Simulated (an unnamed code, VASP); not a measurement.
## Cross-check of NiSe2 (1T-NiSe2 monolayer) between VASP and the unnamed code

One calculation is typed for both programs; each brings its own data sets. How far apart do they land? Of the first pair: The structure shown is the start of the unnamed-code relaxation below; VASP solves that cell, so the two are compared at the walk's first step.

Program: the unnamed code. Level of theory: plane waves, with VASP 6.6.1 beside it; PBE with D3(BJ). Results are calculated unless marked as measured.

## Step 1: Starting point

The cell holds 3 atoms: 2 Se and 1 Ni. Its edges and angles: a = 3.550 Å, b = 3.550 Å, c = 35.441 Å, α = 90.0°, β = 90.0°, γ = 120.0°. Vacuum lies along c.

Coordinates:

```cif
data_structure
_symmetry_space_group_name_H-M 'P 1'
_symmetry_Int_Tables_number 1
_cell_length_a 3.5500
_cell_length_b 3.5500
_cell_length_c 35.4415
_cell_angle_alpha 90.000
_cell_angle_beta 90.000
_cell_angle_gamma 120.000
_cell_volume 386.81
loop_
_atom_site_label
_atom_site_type_symbol
_atom_site_fract_x
_atom_site_fract_y
_atom_site_fract_z
_atom_site_occupancy
Se1 Se 0.66667 0.33333 0.46838 1
Se2 Se 0.33333 0.66667 0.53162 1
Ni3 Ni 0.00000 0.00000 0.50000 1
```

## Step 2: unnamed code: relaxation, PBE with D3(BJ)

The unnamed code runs on its default PAW (the set named soft_2) files.

The two programs are compared at the cell with which this relaxation starts, whose forces are those of its first step.

Contents of input.yaml:

```yaml
crystal:
  lattice:
    - [3.55, 0.0, 0.0]
    - [-1.775, 3.0743901834, 0.0]
    - [0.0, 0.0, 35.4414840308]
  atoms:
    - { symbol: Se, position: [0.6666666667, 0.3333333333, 0.4683776781] }
    - { symbol: Ni, position: [0.0, 0.0, 0.5] }
    - { symbol: Se, position: [0.3333333333, 0.6666666667, 0.5316223219] }
  periodic: [true, true, false]
kpoints:
  mp_grid: { grid: [12, 12, 1] }
hamiltonian:
  xc: pbe
  dispersion: d3bj
scf:
  occupations: { method: fermi_dirac, width: 0.05 }
  convergence: { dr2_threshold: 1.0e-09 }
relax:
  f_tol: 0.004
  max_steps: 90
  cell: {}
output:
  write_potential: true
  write_density: true
  volumetric_format: npy
```

Started as:

```
$ dft run input.yaml --threads 2 --pin off --max-ram 3072MiB --backend cpu --events-out ev --progress --plain --runs-dir out
```

Numbers of over 12 decimals in the logs are rounded to 6 here.

Output:

```text
Warning: relax.cell: scf.convergence.dr2_threshold = 1e-9 eV is looser than the 2.00194948056e-10 eV advised for a relaxation that steers and ends on the stress (1e-10 eV for each atom of the cell: 3, times the square of relax.cell.stress_2d_tol = 0.05 N/m over 12.2 Å (the atoms' height at the walk's start and 5 Å past either face), 4.084e-2 GPa, over a crystal's default 0.05). What an SCF threshold leaves in a stress goes as its square root, and in the free energy as the threshold itself, and one threshold admits the most on a small cell: [figures from the program's tests cut] Set scf.convergence.dr2_threshold to 2.00194948056e-10 eV or tighter. [rest of the remark cut]
Engine: dft, x86_64-unknown-linux-gnu
Pseudopotentials: kind: paw
Pseudopotential: Se, paw, valence charge 16, recommended cutoff 420 eV (normal), Se.paw
Pseudopotential: Ni, paw, valence charge 18, recommended cutoff 420 eV (normal), Ni.paw
Functional definition: PBE
  parameter kappa = 0.804
  parameter beta = 0.066725
  exchange = pbe_x(kappa = kappa, mu = beta*pi^2/3)
  correlation = pbe_c(beta = beta)
Crystal: 3 atoms, lattice volume = 386.811 Å³
Basis set: ecut = 420 eV, 7481 PW (Γ), exchange–correlation on 48×48×480 points (8 copies of the dense FFT grid, shifted against one another)
Bands: 30, of which v1, the nominal top of the filled ones, is band 25 counted from 1 (24 counted from 0)
Symmetry: 12 space group operations
Space group: P-3m1 (ITA 164), of the structure as read, at distance tolerance 7.3e-5 Å
k-points: 19 of 144
Non-local potential: Se, projectors of the file, l = 0: 2, l = 1: 2, l = 2: 3, l = 3: 1
Non-local potential: Ni, projectors of the file, l = 0: 3, l = 1: 2, l = 2: 3, l = 3: 1
PAW form: soft (Blöchl's): semilocal exchange-correlation on the pseudo side does not see the compensation charge
PAW one-centre angular grid: Se, 590 points (default); XC on 64 Gauss nodes
PAW one-centre angular grid: Ni, 590 points (default); XC on 64 Gauss nodes
Initial density: superposition of atomic densities (neutral atoms: chi_scale 0, normalization atom), corrected by the library's trained network
Initial wavefunctions: pseudopotential atomic-orbital guess
Functional: x = pbe(κ = 0.804, μ = 0.219515), c = pbe(β = 0.066725)
SCF iter   1: F=—  HF=-16779.263462 eV  |F-HF|=—  |Δ(HF+E_count)|=         —  Δρ=3.42e-3  dr2=3.68e-2  ethr=1.77e-3  ⟨swp⟩=13.4  Hψ=3531  notcnv=0
preconditioner: auto → LDOS  [insulator: Δε(μ)=0.393 eV  Ē_g=8.981 eV  σ=0.050 eV  W_gap=0.96  n_scr=20 (ndim 8)  ℏωp=8.9 eV  f_vac=0.829  D(μ)=0.10/eV (n_scr^D=2)  ε∞_Penn≈2.0  β→1.0]
SCF iter   2: F=—  HF=-16779.268569 eV  |F-HF|=—  |Δ(HF+E_count)|=   5.11e-3  Δρ=7.91e-3  dr2=1.81e-1  ethr=7.35e-5  ⟨swp⟩=4.2  Hψ=1606  notcnv=0
SCF iter   3: F=—  HF=-16779.256037 eV  |F-HF|=—  |Δ(HF+E_count)|=   1.25e-2  Δρ=2.78e-3  dr2=2.26e-2  ethr=7.35e-5  ⟨swp⟩=3.6  Hψ=1317  notcnv=0
SCF iter   4: F=—  HF=-16779.254000 eV  |F-HF|=—  |Δ(HF+E_count)|=   2.04e-3  Δρ=2.97e-4  dr2=2.91e-4  ethr=4.52e-5  ⟨swp⟩=2.9  Hψ=953  notcnv=0
SCF iter   5: F=—  HF=-16779.253872 eV  |F-HF|=—  |Δ(HF+E_count)|=   1.27e-4  Δρ=2.40e-4  dr2=1.35e-4  ethr=5.82e-7  ⟨swp⟩=3.0  Hψ=964  notcnv=0
SCF iter   6: F=—  HF=-16779.253855 eV  |F-HF|=—  |Δ(HF+E_count)|=   1.76e-5  Δρ=4.73e-5  dr2=4.58e-6  ethr=2.70e-7  ⟨swp⟩=2.9  Hψ=818  notcnv=0
SCF iter   7: F=—  HF=-16779.253910 eV  |F-HF|=—  |Δ(HF+E_count)|=   5.49e-5  Δρ=7.21e-5  dr2=1.64e-5  ethr=9.17e-9  ⟨swp⟩=3.5  Hψ=1314  notcnv=0
SCF iter   8: F=—  HF=-16779.253908 eV  |F-HF|=—  |Δ(HF+E_count)|=   1.56e-6  Δρ=7.67e-6  dr2=2.14e-7  ethr=9.17e-9  ⟨swp⟩=3.2  Hψ=938  notcnv=0
SCF iter   9: F=—  HF=-16779.253908 eV  |F-HF|=—  |Δ(HF+E_count)|=   1.43e-7  Δρ=6.65e-7  dr2=3.44e-9  ethr=4.29e-10  ⟨swp⟩=2.9  Hψ=951  notcnv=0
SCF iter  10: F=-16779.253908 eV  HF=-16779.253908 eV  |F-HF|=7.49e-10  |Δ(HF+E_count)|=   9.68e-9  Δρ=1.29e-7  dr2=4.34e-11  ethr=2.00e-12  ⟨swp⟩=12.4  Hψ=4531  notcnv=0
SCF 1 converged in 10 iterations: F = -16779.253908 eV  dr2 = 4.34e-11
  greatest PAW one-centre occupation: 1.000 electrons in one spin orbital (limit 2), on the Ni atom at site 1 (counted from 0), in its partial waves of l = 1
relax step   1: F+E_penalty+E_count = -16779.25390828 eV  Δ(F+E_penalty+E_count) = +0.000e0 eV  max|allowed force component| = 1.262e0 eV/Å  Δτ_max = 0.0000 Å  P = +1.935 N/m  Ω = 386.811 Å³  fix = [c, alpha, beta]  reactions: c +0.000 N/m  (10 SCF iters, accepted)
[...]
relax step   3: F+E_penalty+E_count = -16779.40127707 eV  Δ(F+E_penalty+E_count) = -7.399e-4 eV  max|allowed force component| = 1.693e-2 eV/Å  Δτ_max = 0.0083 Å  P = -0.042 N/m  Ω = 374.360 Å³  energy of the carried Pulay correction = +2.810e-4 eV  fix = [c, alpha, beta]  reactions: c -0.000 N/m  (8 SCF iters, accepted)
[...]
relax step   4: F+E_penalty+E_count = -16779.40130456 eV  Δ(F+E_penalty+E_count) = -2.749e-5 eV  max|allowed force component| = 3.701e-4 eV/Å  Δτ_max = 0.0020 Å  P = -0.001 N/m  Ω = 374.465 Å³  energy of the carried Pulay correction = +2.786e-4 eV  fix = [c, alpha, beta]  reactions: c -0.000 N/m  (6 SCF iters, accepted)
[...]
relax step   5: F+E_penalty+E_count = -16779.40104392 eV  Δ(F+E_penalty+E_count) = +2.606e-4 eV  max|allowed force component| = 4.936e-4 eV/Å  Δτ_max = 0.0000 Å  P = +0.000 N/m  Ω = 374.465 Å³  fix = [c, alpha, beta]  reactions: c +0.000 N/m  stress off target by 3.83e-4 N/m on what of the cell is left free  SCF on the basis re-selected at this cell (its energy is not comparable with the rows above)  (9 SCF iters)
basis re-selected at this cell: Δ(F+E_penalty+E_count) = +2.606e-4 eV, ΔP = +0.001 N/m vs the last step (what re-selecting the basis moved, of the pressure what is left beyond the Pulay correction that the steps carried, after the strain that the cell walked since its last selection, with what the two solves' SCF thresholds leave and, on support functions, any second-order correction that the steps lacked; it is no m [...]
SCF converged after 9 iterations
an eigenvalue changed by more than its tolerance at an iteration that met the thresholds in force, so the SCF went on 2 times, its first undamped step at iteration 8: the last check found none over its tolerance
Free energy (F): -16779.401044 eV
Harris-Foulkes:  -16779.401044 eV  (|F-HF|=7.28e-11)
Internal energy: -16779.395370 eV  (E = F + TS)
E sigma→0 (E₀):  -16779.398207 eV
Entropy (-TS):   -0.005674 eV (-1.891 meV/atom)
Fermi energy:    -4.898147 eV
--- Per-component energies (eV) ---
  E_band       = -1911.208635
  E_kinetic    = 518.601209
  E_local      = -171273.848774  (includes V_loc(G=0)·N_el)
  E_nonlocal   = -556.568281
  E_hartree    = 84896.024874
  E_xc         = -292.927115
  E_vxc        = -305.325587  (∫ρ·V_xc dr)
  E_paw        = -5451.647632  (= ΣΔE_a)
  E_vpaw       = -86.115860  (= ΣTr[D̂ρ^β])
  E_aug_tail   = -0.000647  (compensation charges beyond the density's cutoff)
  E_ewald      = 75381.766820
  E_disp       = -0.795825  (pairwise vdW)
  E_smearing   = -0.005674  (= −TS)
  E_closure    = -0.000000  (closes the sum)
  Σ components = -16779.401044   (vs F -16779.401044, Δ=0.00e0)
--- Forces (eV/Å), atoms counted from 1 ---
  atom   1  Se     0.00000000    -0.00000000    -0.00049357
  atom   2  Ni     0.00000000     0.00000000     0.00000000
  atom   3  Se     0.00000000     0.00000000     0.00049357
  max |Σ_I F_I| component: 1.16e-18 eV/Å
--- 2D stress c σ (N/m, compression-positive) ---
        0.000383      -0.000000       0.000000
       -0.000000       0.000383       0.000000
        0.000000       0.000000       0.000000
  P = ½ c Tr σ = 0.0004 N/m
--- Band table (eV; the first three rows and the last of 19) ---
  k-point 0: bands = [... 21 lower, -6.6972, -5.9858, -4.9026, -4.9026, -3.3440, -3.3440, -0.7186, -0.3831, ... 1 higher]
  k-point 1: bands = [... 21 lower, -6.7773, -5.8549, -5.3038, -5.0233, -3.7658, -3.3903, -0.5578, -0.2766, ... 1 higher]
  k-point 2: bands = [... 21 lower, -7.0127, -5.9761, -5.5450, -5.3630, -4.5669, -3.4747, -0.1862, 0.0073, ... 1 higher]
  k-point 18: bands = [... 21 lower, -8.1355, -7.3307, -6.6589, -6.6589, -4.4982, -4.4982, 1.0163, 2.7156, ... 1 higher]
  the weakly bound empty levels are not read free of the cell's end (no_gap_told)
--- Relaxed structure (4 steps of the walk, 4 accepted, 1 SCFs on fresh bases) ---
  F+E_penalty+E_count = -16779.40104392 eV   max|allowed force component| = 4.936e-4 eV/Å   (the final SCF, on the basis selected at the relaxed cell)
  cell:  # Å, volume = 374.4653 Å³
    - [3.492887, 0.0, 0]
    - [-1.746443, 3.024929, 0]
    - [0, 0, 35.4414840308]
  atoms:
    - { symbol: Se, position: [0.666667, 0.333333, 0.464487] }
    - { symbol: Ni, position: [0, 0, 0.500000] }
    - { symbol: Se, position: [0.333333, 0.666667, 0.535513] }
```

It took 26 s on 2 threads of Intel Xeon Platinum 8375C at 2.90GHz (Ice Lake), shared host; peak memory 0.74 GiB.

## Step 3: VASP: single point, PBE with D3(BJ), start cell, pair 1

The same cell, functional, mesh and smearing now go to VASP, with its own data sets.

Lines of VASP's logs that name or quote its potential files are left out.

Contents of INCAR:

```
SYSTEM = NiSe2
PREC = Accurate
ENCUT = 520
EDIFF = 1E-06
NELM = 120
ISMEAR = -1
SIGMA = 0.05
LREAL = .FALSE.
ALGO = Normal
GGA = PE
IVDW = 12
NBANDS = 17
LASPH = .TRUE.
LORBIT = 11
LWAVE = .FALSE.
LCHARG = .FALSE.
ISIF = 2
LDIPOL = .TRUE.
IDIPOL = 3
DIPOL = 0.5 0.5 0.5
LVHAR = .TRUE.
GGA_COMPAT = .FALSE.
NELMDL = -8
```

Contents of POSCAR:

```
NiSe2
1.0
    3.5500000000      0.0000000000      0.0000000000
   -1.7750000000      3.0743900000      0.0000000000
    0.0000000000      0.0000000000     35.4414840000
Se Ni
2 1
Direct
    0.6666666667      0.3333333333      0.4683776785
    0.3333333333      0.6666666667      0.5316223215
    0.0000000000      0.0000000000      0.5000000000
```

Contents of KPOINTS:

```
Automatic mesh
0
Gamma
12 12 1
0 0 0
```

PAW data sets: Se and Ni (PBE family, release 64).

Started as:

```
$ mpirun -np 1 vasp_std
```

Output:

```text
[banner, memory and clock lines left out]
running    1 mpi-ranks, on    1 nodes
 distrk:  each k-point on    1 cores,    1 groups
 distr:  one band on    1 cores,    1 groups

 POSCAR found type information on POSCAR SeNi
 POSCAR found :  2 types and       3 ions
 LDA part: xc-table for (Slater+PW92), standard interpolation
 POSCAR, INCAR and KPOINTS ok, starting setup
 FFT: planning ... GRIDC
 FFT: planning ... GRID_SOFT
 FFT: planning ... GRID
 WAVECAR not read
 entering main loop
       N       E                     dE             d eps       ncg     rms          rms(c)
DAV:   1     0.160038679429E+03    0.16004E+03   -0.68259E+03   646   0.898E+02
DAV:   2     0.624376680138E+01   -0.15379E+03   -0.14587E+03   905   0.204E+02
DAV:   3    -0.144034597173E+02   -0.20647E+02   -0.20142E+02   791   0.805E+01
DAV:   4    -0.150157552656E+02   -0.61230E+00   -0.61127E+00   910   0.169E+01
DAV:   5    -0.150246470772E+02   -0.88918E-02   -0.88883E-02   921   0.172E+00
DAV:   6    -0.150248697198E+02   -0.22264E-03   -0.22263E-03   969   0.247E-01
DAV:   7    -0.150248760418E+02   -0.63220E-05   -0.63220E-05  1000   0.351E-02
DAV:   8    -0.150248761310E+02   -0.89154E-07   -0.89142E-07   802   0.343E-03    0.160E+01
DAV:   9    -0.218770513291E+02   -0.68522E+01   -0.63950E+01   672   0.162E+02    0.303E+01
DAV:  10    -0.149676267795E+02    0.69094E+01   -0.89017E+00   819   0.646E+01    0.129E+01
DAV:  11    -0.133046291854E+02    0.16630E+01   -0.11480E+01   889   0.765E+01    0.643E+00
DAV:  12    -0.130499435860E+02    0.25469E+00   -0.24940E+00   819   0.248E+01    0.108E+00
DAV:  13    -0.130541645422E+02   -0.42210E-02   -0.12180E-01   797   0.257E+00    0.856E-01
DAV:  14    -0.130491222813E+02    0.50423E-02   -0.11424E-02   871   0.152E+00    0.392E-01
[...]
DAV:  19    -0.130482351909E+02   -0.57870E-04   -0.20350E-05   840   0.537E-02    0.161E-02
DAV:  20    -0.130482855955E+02   -0.50405E-04   -0.73052E-06   776   0.401E-02    0.229E-03
DAV:  21    -0.130483150347E+02   -0.29439E-04   -0.19033E-06   696   0.752E-03    0.119E-03
DAV:  22    -0.130483382025E+02   -0.23168E-04   -0.74340E-07   644   0.470E-03    0.283E-03
DAV:  23    -0.130483470700E+02   -0.88675E-05   -0.14541E-07   700   0.421E-03    0.125E-03
DAV:  24    -0.130483523262E+02   -0.52562E-05   -0.17308E-07   636   0.398E-03    0.274E-04
DAV:  25    -0.130483544586E+02   -0.21324E-05   -0.41816E-08   687   0.107E-03    0.164E-04
DAV:  26    -0.130483552467E+02   -0.78802E-06   -0.84213E-09   623   0.676E-04
   1 F= -.13836200E+02 E0= -.13835178E+02  d E =-.204437E-02
```

(Continued in part 2 of 2.)

[Lines on the potential files, build, host, timing and source positions are cut from VASP's logs without a mark.]

[Logs are printed without paths, hosts, clocks, repeated set-up lines and the standing remarks that a program may print on its own settings, such as how far it seeks lower states.]

[Hosts, paths, dates, database ids (printed as entryN), source tags and the programs' standing remarks are cut or masked in the printed files.]

[VASP runs that did not converge can be left out without a line of their own.]
